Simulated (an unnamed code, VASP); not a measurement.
# TiS2 (bilayer of 1T-TiS2 monolayer) in two plane-wave programs, part 2 of 2

Wanted: the spread between two codes on one cell, functional and k mesh.

VASP 6.6.1 and the unnamed code.

So far. Step 4 (Side by side): The forces differ by 1.6 meV/Å r.m.s., which is 1.9 % of the r.m.s. force of 0.08 eV/Å (both taken over all components).

### Step 5. VASP: band structure, PBE with D3(BJ)

Level of this step: PBE with D3(BJ), no spin polarisation; plane waves and PAW (Ti, S) (VASP).

A single point gives forces, pressure and levels at one fixed geometry, so differences don't come from the geometry; what else differs is listed under the comparison.

The input, INCAR:

```
SYSTEM = TiS2
PREC = Normal
ENCUT = 350
EDIFF = 1E-06
NELM = 120
ISMEAR = 0
SIGMA = 0.03
LREAL = .FALSE.
ALGO = Fast
GGA = PE
IVDW = 12
NBANDS = 22
LASPH = .TRUE.
LORBIT = 11
LWAVE = .FALSE.
LCHARG = .FALSE.
KPAR = 4
IDIPOL = 3
LDIPOL = .TRUE.
DIPOL = 0.5 0.5 0.5
LVHAR = .TRUE.
LVACPOTAV = .TRUE.
NEDOS = 1500
```

The input, POSCAR:

```
TiS2
1.0
    3.3581736348      0.0000000000      0.0000000000
   -1.6790868174      2.9082636780      0.0000000000
    0.0000000000      0.0000000000     25.8451710360
Ti S
2 4
Direct
    0.0000000000      0.0000000000      0.3922724015
    0.0000000000      0.0000000000      0.6077275985
    0.3333333300      0.6666666700      0.3365486767
    0.6666666700      0.3333333300      0.4475918889
    0.3333333300      0.6666666700      0.5524081111
    0.6666666700      0.3333333300      0.6634513233
```

The input, KPOINTS:

```
Automatic mesh
0
Gamma
12 12 1
0 0 0
```

The input, KPOINTS_OPT:

```
Line mode
14
Line-mode
Reciprocal
  0.00000000   0.00000000   0.00000000 GAMMA
  0.50000000   0.00000000   0.00000000 M

  0.50000000   0.00000000   0.00000000 M
  0.33333333   0.33333333   0.00000000 K

  0.33333333   0.33333333   0.00000000 K
  0.00000000   0.00000000   0.00000000 GAMMA
```

PAW data sets: Ti and S (PBE family, release 64).

On the command line:

```
mpirun -np 4 vasp_std
```

Numbers of over 12 decimals in the logs are rounded to 6 here.

Log:

```text
[... set-up lines as in an earlier step ...]
 entering main loop
       N       E                     dE             d eps       ncg     rms          rms(c)
DAV:   1     0.239728871920E+03    0.23973E+03   -0.90114E+03   836   0.833E+02
DAV:   2    -0.303037498740E+01   -0.24276E+03   -0.23289E+03  1172   0.217E+02
DAV:   3    -0.453559929532E+02   -0.42326E+02   -0.40947E+02  1094   0.988E+01
DAV:   4    -0.468530539852E+02   -0.14971E+01   -0.14655E+01  1048   0.217E+01
[...]
RMM:  27    -0.394645617641E+02   -0.19683E-05   -0.88418E-07   510   0.494E-03    0.123E-03
RMM:  28    -0.394645643731E+02   -0.26090E-05   -0.26916E-07   492   0.306E-03    0.192E-03
RMM:  29    -0.394645645007E+02   -0.12764E-06   -0.25689E-08   204   0.124E-03
 -----------------------------------------------------------------------------
|                                                                             |
|           W    W    AA    RRRRR   N    N  II  N    N   GGGG   !!!           |
|           W    W   A  A   R    R  NN   N  II  NN   N  G    G  !!!           |
[...]
-----------------------------------------------------------------------------

   1 F= -.41505651E+02 E0= -.41505353E+02  d E =-.595756E-03
 Start KPOINTS_OPT (optional k-point list driver)
k-point batch [1-19\42]
       N       E                     dE             ncg
DAV:   1     0.360962487628E+03   -0.10224E+05      836
DAV:   2    -0.331180093503E+04   -0.36728E+04     1026
DAV:   3    -0.395440922488E+04   -0.64261E+03     1148
DAV:   4    -0.399118712594E+04   -0.36778E+02     1056
[...]
DAV:   8    -0.399334800198E+04   -0.14095E-03      868
DAV:   9    -0.399334800727E+04   -0.52966E-05      640
DAV:  10    -0.399334800758E+04   -0.30837E-06      454
[...]
k-point batch [39-42\42]
       N       E                     dE             ncg
DAV:   1     0.121195408717E+05   -0.12423E+03      176
DAV:   2     0.114307687629E+05   -0.68877E+03      214
DAV:   3     0.113174769069E+05   -0.11329E+03      248
DAV:   4     0.113069460457E+05   -0.10531E+02      274
DAV:   5     0.113056432978E+05   -0.13027E+01      224
DAV:   6     0.113056091754E+05   -0.34122E-01      270
DAV:   7     0.113056085715E+05   -0.60385E-03      224
DAV:   8     0.113056085510E+05   -0.20533E-04      244
DAV:   9     0.113056085503E+05   -0.69547E-06      146
```

OUTCAR, selected parts (step 5):

```text
 Edisp (eV)   -2.04109

  Total      -0.27681    -0.27681    -0.07841     0.00000     0.00000     0.00000
  in kB      -1.75699    -1.75699    -0.49769     0.00000     0.00000     0.00000
  external pressure =       -1.34 kB  Pullay stress =        0.00 kB

 POSITION                                       TOTAL-FORCE (eV/Angst)
 -----------------------------------------------------------------------------------
      0.00000      0.00000     10.13835        -0.000000     -0.000000      0.005738
      0.00000      0.00000     15.70682        -0.000000      0.000000     -0.005738
     -0.00000      1.93884      8.69816        -0.000000      0.000000      0.003385
      1.67909      0.96942     11.56809         0.000000      0.000000     -0.008100
     -0.00000      1.93884     14.27708        -0.000000      0.000000      0.008100
      1.67909      0.96942     17.14701         0.000000     -0.000000     -0.003385
 -----------------------------------------------------------------------------------
    total drift:                                0.000000      0.000000      0.000000

  FREE ENERGIE OF THE ION-ELECTRON SYSTEM (eV)
  ---------------------------------------------------
  free  energy   TOTEN  =       -41.5056506586 eV

  energy  without entropy=      -41.5050549031  energy(sigma->0) =      -41.50535278

[... 2 parts as in an earlier step ...]

[... 1 further part left out ...]
[key lines of the parts left out:]
E-fermi :  -1.4618
```

### Step 6. The unnamed code: band structure, PBE with D3(BJ)

The same cell, functional, mesh and smearing now go to the unnamed code, which takes its cutoff from its data sets.

The input, input.yaml:

```yaml
crystal:
  lattice:
    - [3.3581736348, 0.0, 0.0]
    - [-1.6790868174, 2.908263678, 0.0]
    - [0.0, 0.0, 25.845171036]
  atoms:
    - { symbol: Ti, position: [0.0, 0.0, 0.3922724015] }
    - { symbol: Ti, position: [0.0, 0.0, 0.6077275985] }
    - { symbol: S, position: [0.33333333, 0.66666667, 0.3365486767] }
    - { symbol: S, position: [0.66666667, 0.33333333, 0.4475918889] }
    - { symbol: S, position: [0.33333333, 0.66666667, 0.5524081111] }
    - { symbol: S, position: [0.66666667, 0.33333333, 0.6634513233] }
hamiltonian:
  xc: pbe
  pseudopotentials: { kind: paw }
  dispersion: d3bj
kpoints:
  mp_grid: { grid: [12, 12, 1] }
  band_path:
    path:
      - [0.0, 0.0, 0.0]
      - [0.03846, 0.0, 0.0]
      - [0.07692, 0.0, 0.0]
      - [0.15385, 0.0, 0.0]
      - [0.19231, 0.0, 0.0]
      - [0.26923, 0.0, 0.0]
      - [0.30769, 0.0, 0.0]
      - [0.34615, 0.0, 0.0]
      - [0.42308, 0.0, 0.0]
      - [0.46154, 0.0, 0.0]
      - [0.5, 0.0, 0.0]
      - [0.48718, 0.02564, 0.0]
      - [0.47436, 0.05128, 0.0]
      - [0.44872, 0.10256, 0.0]
      - [0.4359, 0.12821, 0.0]
      - [0.41026, 0.17949, 0.0]
      - [0.39744, 0.20513, 0.0]
      - [0.37179, 0.25641, 0.0]
      - [0.35897, 0.28205, 0.0]
      - [0.34615, 0.30769, 0.0]
      - [0.33333, 0.33333, 0.0]
      - [0.30769, 0.30769, 0.0]
      - [0.25641, 0.25641, 0.0]
      - [0.23077, 0.23077, 0.0]
      - [0.20513, 0.20513, 0.0]
      - [0.15385, 0.15385, 0.0]
      - [0.12821, 0.12821, 0.0]
      - [0.07692, 0.07692, 0.0]
      - [0.05128, 0.05128, 0.0]
      - [0.0, 0.0, 0.0]
    npoints: 1
scf:
  occupations: { method: gaussian, width: 0.03 }
  n_extra_bands: 9
efield:
  axis: 3
  dipole_correction: true
  ramp_width: 0.04
output:
  forces: true
  eigenvalues: true
```

On the command line:

```
dft run input.yaml --threads 4 --pin off --max-ram 9216MiB --backend cpu --events-out ev --progress --plain --runs-dir out
```

Log:

```text
[...]
Crystal: 6 atoms, lattice volume = 252.416 Å³
Basis set: ecut = 420 eV, 4995 PW (Γ), exchange–correlation on 48×48×360 points (8 copies of the dense FFT grid, shifted against one another)
Bands: 33, of which v1, the nominal top of the filled ones, is band 24 counted from 1 (23 counted from 0)
Symmetry: 6 space group operations
[...]
k-point 0: bands = [... 20 lower, 0.4253, 0.4253, 0.5425, 0.5425, 0.9115, 0.9115, 0.9231, 0.9231, ... 5 higher]
  k-point 1: bands = [... 20 lower, -0.2159, -0.1846, 0.0125, 0.1265, 1.0736, 1.0823, 1.3003, 1.3295, ... 5 higher]
  k-point 2: bands = [... 20 lower, -0.9387, -0.4902, -0.3617, -0.2126, 0.9626, 1.0261, 1.7244, 1.7659, ... 5 higher]
  k-point 18: bands = [... 20 lower, -2.2104, -2.1562, -1.9571, -1.9571, 1.6861, 1.6953, 1.9836, 1.9836, ... 5 higher]
[key lines of the parts left out:]
SCF converged after 7 iterations
Free energy (F): -8617.340017 eV
Fermi energy:    0.380099 eV
Dipole field:    D = 0.000004 V/Å  (p = 0.000005 e·Å, saw-weighted, corrected)
Work function:   Φ+ = 5.7944 eV   Φ− = 5.7945 eV
```

The job ended after 8.3 s (4 threads of Intel Xeon Platinum 8259CL at 2.50GHz (Skylake/Cascade Lake), shared host; peak memory 0.66 GiB; 31 s of CPU time).

### Step 7. Differences

The two programs side by side:

| quantity | unnamed code | VASP | difference |
| --- | --- | --- | --- |
| work function, lower of the two faces (eV) | 5.79 | 5.81 | -0.02 |
| work function, higher of the two faces (eV) | 5.79 | 5.81 | -0.02 |

At this near-relaxed geometry the largest component of a force difference is 14 meV/Å. Levels from 3 eV below to 2 eV above the Fermi level differ by 35 meV r.m.s. and 68 meV at most; each VASP level is matched to the nearest of the unnamed code, which flatters the figure a little. VASP's log warns that it found no field-free region in the vacuum, so its work functions are uncertain.

### Step 8. What came out

```json
{
 "r.m.s. force difference (single point, PBE with D3(BJ))": "1.6 meV/Å",
 "r.m.s. difference of levels near the Fermi level (band structure, PBE with D3(BJ))": "35 meV"
}
```

The r.m.s. difference of levels near the Fermi level is 35 meV (band structure, PBE with D3(BJ)), within the 80 meV picked in this series as the mark of a large difference. Such differences can come from data sets, numerical settings and the points named under the comparisons, not from the functional's error against experiment.

[Lines on the potential files, build, host, timing and source positions are cut from VASP's logs without a mark.]

[Logs are printed without paths, hosts, clocks, repeated set-up lines and the standing remarks that a program may print on its own settings, such as how far it seeks lower states.]

[Hosts, paths, dates, database ids (printed as entryN), source tags and the programs' standing remarks are cut or masked in the printed files.]
